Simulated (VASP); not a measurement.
# Hf₆S₁₁: saddle point by the improved dimer method

Hf₆S₁₁, defect, 17 atoms in the cell. PBE, improved dimer method; PAW potentials Hf_pv, S (PBE set).

Path: a S atom hops into a neighbouring S vacancy; Charge of the cell: 2; Atoms free in the vibrations (from 0): 0, 1, 3, 4, 11.

## Input

INCAR.step1:
```
SYSTEM = Hf6S11
PREC = Accurate
ENCUT = 300
EDIFF = 1E-7
ISMEAR = 0
SIGMA = 0.05
LREAL = .False.
LASPH = .True.
NELM = 100
ALGO = Normal
LWAVE = .False.
LCHARG = .False.
ISYM = 0
NELECT = 124.0
KPAR = 4
IBRION = 2
NSW = 100
ISIF = 2
EDIFFG = -0.005
POTIM = 0.5
```

INCAR.step2, as INCAR.step1 but for:
```
- EDIFF = 1E-7
- EDIFFG = -0.005
+ EDIFF = 1E-6
+ EDIFFG = -0.02
```

INCAR.step3, as INCAR.step2 but for:
```
- IBRION = 2
- NSW = 100
- ISIF = 2
- POTIM = 0.5
+ IBRION = 44
+ NSW = 600
```

INCAR.step4, as INCAR.step3 but for:
```
- EDIFF = 1E-6
- IBRION = 44
- NSW = 600
- EDIFFG = -0.02
+ EDIFF = 1E-7
+ IBRION = 5
+ NFREE = 2
+ POTIM = 0.015
+ NSW = 1
```

KPOINTS:
```
k-points
0
Gamma
  2 2 3
```

POSCAR.step1:
```
Hf6S11
1.0
    7.2793283600      0.0000000000      0.0000000000
   -5.4594962700      9.4561249233      0.0000000000
    0.0000000000      0.0000000000      6.0555624700
Hf S
6 11
Direct
    0.0000000000      0.0000000000      0.0000000000
    0.0000000000      0.3333333333      0.0000000000
    0.0000000000      0.6666666667      0.0000000000
    0.5000000000      0.0000000000      0.0000000000
    0.5000000000      0.3333333333      0.0000000000
    0.5000000000      0.6666666667      0.0000000000
    0.1666666667      0.5555555556      0.2360479500
    0.1666666666      0.8888888889      0.2360479500
    0.6666666666      0.2222222222      0.2360479500
    0.6666666667      0.5555555556      0.2360479500
    0.6666666666      0.8888888889      0.2360479500
    0.3333333334      0.1111111111      0.7639520500
    0.3333333334      0.4444444444      0.7639520500
    0.3333333334      0.7777777778      0.7639520500
    0.8333333334      0.1111111111      0.7639520500
    0.8333333334      0.4444444444      0.7639520500
    0.8333333334      0.7777777778      0.7639520500
```

POSCAR.step2:
```
Hf6S11
1.0
    7.2793283600      0.0000000000      0.0000000000
   -5.4594962700      9.4561249233      0.0000000000
    0.0000000000      0.0000000000      6.0555624700
Hf S
6 11
Direct
    0.0000000000      0.0000000000      0.0000000000
    0.0000000000      0.3333333333      0.0000000000
    0.0000000000      0.6666666667      0.0000000000
    0.5000000000      0.0000000000      0.0000000000
    0.5000000000      0.3333333333      0.0000000000
    0.5000000000      0.6666666667      0.0000000000
    0.1666666667      0.5555555556      0.2360479500
    0.1666666666      0.8888888889      0.2360479500
    0.6666666666      0.2222222222      0.2360479500
    0.6666666667      0.5555555556      0.2360479500
    0.6666666666      0.8888888889      0.2360479500
    0.1666666667      0.2222222222      1.2360479500
    0.3333333334      0.4444444444      0.7639520500
    0.3333333334      0.7777777778      0.7639520500
    0.8333333334      0.1111111111      0.7639520500
    0.8333333334      0.4444444444      0.7639520500
    0.8333333334      0.7777777778      0.7639520500
```

POSCAR.step3:
```
Hf6S11                                  
1.0
    7.2793283600      0.0000000000      0.0000000000
   -5.4594962700      9.4561249233      0.0000000000
    0.0000000000      0.0000000000      6.0555624700
Hf S
6 11
Direct
    0.9570414682      0.9564117182      0.9875300950
    0.9942309404      0.3337389039      0.9656784111
    0.0101652574      0.6690247389     -0.0091885689
    0.5230522363     -0.0072348788      0.0034356607
    0.5523498081      0.3634616113      0.9834738873
    0.4933170148      0.6582829358     -0.0217043721
    0.1716553136      0.5464919851      0.2208736397
    0.1754720846      0.8893903576      0.2260958611
    0.6774491320      0.2243772729      0.2239835448
    0.6718147171      0.5561321443      0.2333999781
    0.6650144800      0.8791629259      0.2401832684
    0.2565662522      0.1635773953      0.9881357617
    0.3340337056      0.4410461846      0.7412223496
    0.3357104496      0.7800317505      0.7537571303
    0.8303485263      0.1011406545      0.7541936738
    0.8435011707      0.4501436448      0.7375098208
    0.8389652156      0.7725563088      0.7420069300

   -0.0095810667      0.0184659402      0.0553272236
    0.0734408695     -0.0562251990      0.0009227570
    0.0281836327     -0.0278308055     -0.1488017974
    0.0720432167     -0.0558275491      0.0030693875
   -0.0084356754      0.0187842908      0.0591643034
    0.0280331831     -0.0271312715     -0.1480838175
    0.0344957578      0.0285147689     -0.0985738157
    0.0496707480     -0.0370010896     -0.0740006100
    0.0140481525     -0.0520953851     -0.0406552671
    0.0279978664      0.0640760266     -0.0590786956
    0.0142710787     -0.0707664830     -0.0127262986
   -0.4639204283      0.2688030303      0.7497210030
    0.0522441108     -0.0373064775     -0.0723346934
    0.0346792263      0.0290101600     -0.0980315836
    0.0117140612     -0.0534210425     -0.0424080072
    0.0137279855     -0.0720271025     -0.0125432082
    0.0273872813      0.0619781886     -0.0609668802
```

POSCAR.step4:
```
Hf6S11
1.0
    7.2793283600      0.0000000000      0.0000000000
   -5.4594962700      9.4561249233      0.0000000000
    0.0000000000      0.0000000000      6.0555624700
Hf S
6 11
Selective dynamics
Direct
    0.9299110751      0.9532457199      0.0153846334  T T T
    0.0129330057      0.3248402659      0.9256509728  T T T
    0.0288528827      0.6754229680      0.0053407664  F F F
    0.4971848314      0.0014737995      0.0476066939  T T T
    0.5798670709      0.3734681818      0.9577938861  T T T
    0.4808125994      0.6512478405      0.9689267053  F F F
    0.1665459438      0.5333832354      0.2086089670  F F F
    0.1447098634      0.8750579853      0.2574658253  F F F
    0.7184931677      0.2442761978      0.2070318950  F F F
    0.6702769776      0.5559897173      0.2228045767  F F F
    0.6305353322      0.8715646619      0.2635498611  F F F
    0.2538800055      0.1638352156      0.9828885157  T T T
    0.3653582069      0.4527614168      0.7155307748  F F F
    0.3426459922      0.7928727121      0.7652007568  F F F
    0.7896959889      0.0822741846      0.7656429865  F F F
    0.8795219069      0.4553439046      0.7102284032  F F F
    0.8394629223      0.7706776464      0.7509308514  F F F
```

POSCAR.step5:
```
Hf6S11
1.0
    7.2793283600      0.0000000000      0.0000000000
   -5.4594962700      9.4561249233      0.0000000000
    0.0000000000      0.0000000000      6.0555624700
Hf S
6 11
Selective dynamics
Direct
    0.9761416691      0.9723725883      0.9707985153  T T T
    0.9877877255      0.3442617289      0.9666192388  T T T
    0.0126721229      0.6745912145      0.0349942309  F F F
    0.5036432673      0.0026230808      0.0032595725  T T T
    0.5328175813      0.3477747590      0.9704369410  T T T
    0.4913744621      0.6619551021      0.0201738354  F F F
    0.1574736598      0.5416506236      0.2477853617  F F F
    0.1647340595      0.8979635364      0.2453132151  F F F
    0.6764158628      0.2318452157      0.2263300901  F F F
    0.6567402413      0.5437548616      0.2445871900  F F F
    0.6763140680      0.8931544102      0.2391367313  F F F
    0.3259734543      0.1155384296      0.7778919802  T T T
    0.3322100164      0.4423638769      0.7674588613  F F F
    0.3280799345      0.7744849019      0.7790285353  F F F
    0.8421036404      0.1135755485      0.7684501085  F F F
    0.8455706793      0.4591722414      0.7401881920  F F F
    0.8232808892      0.7606956585      0.7614994505  F F F
```

Commands (each step's output is kept before the next begins):
```
cat potpaw_PBE.64/Hf_pv/POTCAR potpaw_PBE.64/S/POTCAR > POTCAR
cp INCAR.step1 INCAR
cp POSCAR.step1 POSCAR
mpirun -np 8 vasp_std > vasp.out
cp INCAR.step2 INCAR
cp POSCAR.step2 POSCAR
mpirun -np 8 vasp_std > vasp.out
# the block under the positions in POSCAR is the starting axis: the straight line between the two relaxed ends
cp INCAR.step3 INCAR
cp POSCAR.step3 POSCAR
mpirun -np 8 vasp_std > vasp.out
# POSCAR: the saddle point
cp INCAR.step4 INCAR
cp POSCAR.step4 POSCAR
mpirun -np 8 vasp_std > vasp.out
# POSCAR: the relaxed minimum
cp POSCAR.step5 POSCAR
mpirun -np 8 vasp_std > vasp.out
```

## Result

- Barrier (eV): 1.134
- Barrier with zero-point energies (eV): 1.125
- Imaginary frequency (cm⁻¹): 125
- Imaginary modes at the saddle: 1
- Attempt frequency (THz): 8.6
- Force evaluations of the dimer: 169
- Largest force left (eV/Å): 0.0196

Vibrations (cm⁻¹; a negative value is imaginary):

| Mode | Minimum | Saddle |
|---|---|---|
| 1 | 309 | 509 |
| 2 | 273 | 215 |
| 3 | 234 | 182 |
| 4 | 189 | 168 |
| 5 | 179 | 157 |
| 6 | 156 | 146 |
| 7 | 155 | 138 |
| 8 | 132 | 133 |
| 9 | 130 | 127 |
| 10 | 125 | 114 |
| 11 | 118 | 111 |
| 12 | 112 | 101 |
| 13 | 105 | 85 |
| 14 | 90 | 62 |
| 15 | 80 | -125 |

Harmonic rate, classical:

| Temperature (K) | Jumps per second |
|---|---|
| 300 | 7.7e-07 |
| 600 | 2.6e+03 |
| 900 | 3.8e+06 |

The cell is HfS2 (18 atoms) with one S atom missing.

Limits: the cell holds 17 atoms, so the vacancy or interstitial meets its own images and the barrier isn't that of a lone defect; the cell is charged against a uniform background; the barrier compares two equally charged cells; the attempt frequency counts five atoms alone, the hopping one and four around it, while all others are held.

VASP 6.6.1 took 2150 s on 8 cores (Intel Xeon 6975P-C (Granite Rapids)), a shared host.
